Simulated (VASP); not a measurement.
Level of theory: PBE GGA with D4 dispersion, VASP's PBE PAW potentials (set 64) (plane waves; VASP 6.6.1).

The input files of a VASP run:

### KPOINTS
```
Automatic mesh
0
Gamma
5 5 8
0 0 0
```

POSCAR:
```
ZnF2
1
    4.7641465603    -0.0000000000     0.0000000000
    0.0000000000     4.7641465603     0.0000000000
    0.0000000000     0.0000000000     3.1799658308
Zn F
2 4
Direct
  0.0000000000   0.0000000000   0.0000000000
  0.5000000000   0.5000000000   0.5000000000
  0.3034521530   0.3034521530   0.0000000000
  0.8034521530   0.1965478470   0.5000000000
  0.1965478470   0.8034521530   0.5000000000
  0.6965478470   0.6965478470   0.0000000000
```

INCAR:
```
SYSTEM = ZnF2
PREC = Accurate
ENCUT = 520
EDIFF = 1E-7
NELM = 100
ALGO = Normal
LREAL = .FALSE.
LASPH = .TRUE.
ISMEAR = -5
GGA = PE
IVDW = 13
LMAXMIX = 4
LWAVE = .FALSE.
LCHARG = .TRUE.
LORBIT = 11
NEDOS = 601
ISIF = 2
LEFG = .TRUE.
```

POTCAR, in this order: Zn F (PBE.64 set). Program: vasp_std.

Output of the run:

### OSZICAR
```
       N       E                     dE             d eps       ncg     rms          rms(c)
DAV:   1     0.605453874626E+03    0.60545E+03   -0.27601E+04  1868   0.227E+03
DAV:   2     0.416933815010E+02   -0.56376E+03   -0.54259E+03  2067   0.539E+02
DAV:   3    -0.246267312742E+02   -0.66320E+02   -0.65938E+02  2140   0.195E+02
DAV:   4    -0.260683904424E+02   -0.14417E+01   -0.14401E+01  2140   0.314E+01
DAV:   5    -0.260815993311E+02   -0.13209E-01   -0.13208E-01  2119   0.292E+00    0.140E+01
DAV:   6    -0.231478282778E+02    0.29338E+01   -0.88866E+00  2992   0.485E+01    0.838E+00
DAV:   7    -0.232739393722E+02   -0.12611E+00   -0.23580E+00  1874   0.109E+01    0.530E+00
DAV:   8    -0.233068566706E+02   -0.32917E-01   -0.80717E-01  2965   0.195E+01    0.207E+00
DAV:   9    -0.232317773204E+02    0.75079E-01   -0.26145E-01  3221   0.160E+01    0.265E-01
DAV:  10    -0.232371608892E+02   -0.53836E-02   -0.70767E-02  2775   0.322E+00    0.271E-01
DAV:  11    -0.232365206930E+02    0.64020E-03   -0.67145E-03  2814   0.158E+00    0.951E-02
DAV:  12    -0.232366666510E+02   -0.14596E-03   -0.18974E-03  1965   0.311E-01    0.408E-02
DAV:  13    -0.232366322757E+02    0.34375E-04   -0.97551E-05  2576   0.205E-01    0.994E-03
DAV:  14    -0.232366319482E+02    0.32741E-06   -0.20089E-05  2208   0.159E-01    0.792E-03
DAV:  15    -0.232366315072E+02    0.44103E-06   -0.12375E-05  2813   0.793E-02    0.235E-03
DAV:  16    -0.232366315926E+02   -0.85360E-07   -0.86679E-07  2063   0.663E-03
   1 F= -.24054525E+02 E0= -.24054525E+02  d E =0.000000E+00
```

OUTCAR:
```
------------------------ aborting loop because EDIFF is reached ----------------------------------------
  Edisp (eV):   -0.81789
  FORCE on cell =-STRESS in cart. coord.  units (eV):
  Direction    XX          YY          ZZ          XY          YZ          ZX
  --------------------------------------------------------------------------------------
  Total      -0.02702    -0.02702    -0.04336    -0.00000     0.00000     0.00000
  in kB      -0.59986    -0.59986    -0.96261    -0.00000     0.00000     0.00000
  external pressure =       -0.72 kB  Pullay stress =        0.00 kB
  volume of cell :       72.18
      direct lattice vectors                 reciprocal lattice vectors
     4.764146560  0.000000000  0.000000000     0.209901183  0.000000000  0.000000000
     0.000000000  4.764146560  0.000000000     0.000000000  0.209901183  0.000000000
     0.000000000  0.000000000  3.179965831     0.000000000  0.000000000  0.314468788
 POSITION                                       TOTAL-FORCE (eV/Angst)
 -----------------------------------------------------------------------------------
      0.00000      0.00000      0.00000         0.000000      0.000000      0.000000
      2.38207      2.38207      1.58998         0.000000      0.000000      0.000000
      1.44569      1.44569      0.00000         0.006237      0.006237      0.000000
      3.82776      0.93638      1.58998         0.006237     -0.006237      0.000000
      0.93638      3.82776      1.58998        -0.006237      0.006237      0.000000
      3.31846      3.31846      0.00000        -0.006237     -0.006237      0.000000
 -----------------------------------------------------------------------------------
    total drift:                                0.000000      0.000000      0.000000
  FREE ENERGIE OF THE ION-ELECTRON SYSTEM (eV)
  ---------------------------------------------------
  free  energy   TOTEN  =       -24.0545252764 eV

  energy  without entropy=      -24.0545252764  energy(sigma->0) =      -24.05452528

 total charge

# of ion       s       p       d       tot
------------------------------------------
    1        0.324   0.331   9.932  10.586
    2        0.324   0.331   9.932  10.586
    3        1.735   4.356   0.000   6.091
    4        1.735   4.356   0.000   6.091
    5        1.735   4.356   0.000   6.091
    6        1.735   4.356   0.000   6.091
--------------------------------------------------
tot          7.589  18.084  19.864  45.536

 Electric field gradients after diagonalization (V/A^2)
 (convention: |V_zz| > |V_xx| > |V_yy|)
----------------------------------------------------------------------
 ion       V_xx      V_yy      V_zz     asymmetry (V_yy - V_xx)/ V_zz
----------------------------------------------------------------------
   1     -12.698    -8.591    21.289       0.193
   2     -12.698    -8.591    21.289       0.193
   3      65.162    27.256   -92.418       0.410
   4      65.162    27.256   -92.418       0.410
   5      65.162    27.256   -92.418       0.410
   6      65.162    27.256   -92.418       0.410
```
(Selected blocks of OUTCAR.)

The compound is ZnF2 in the rutile structure. It was relaxed first.
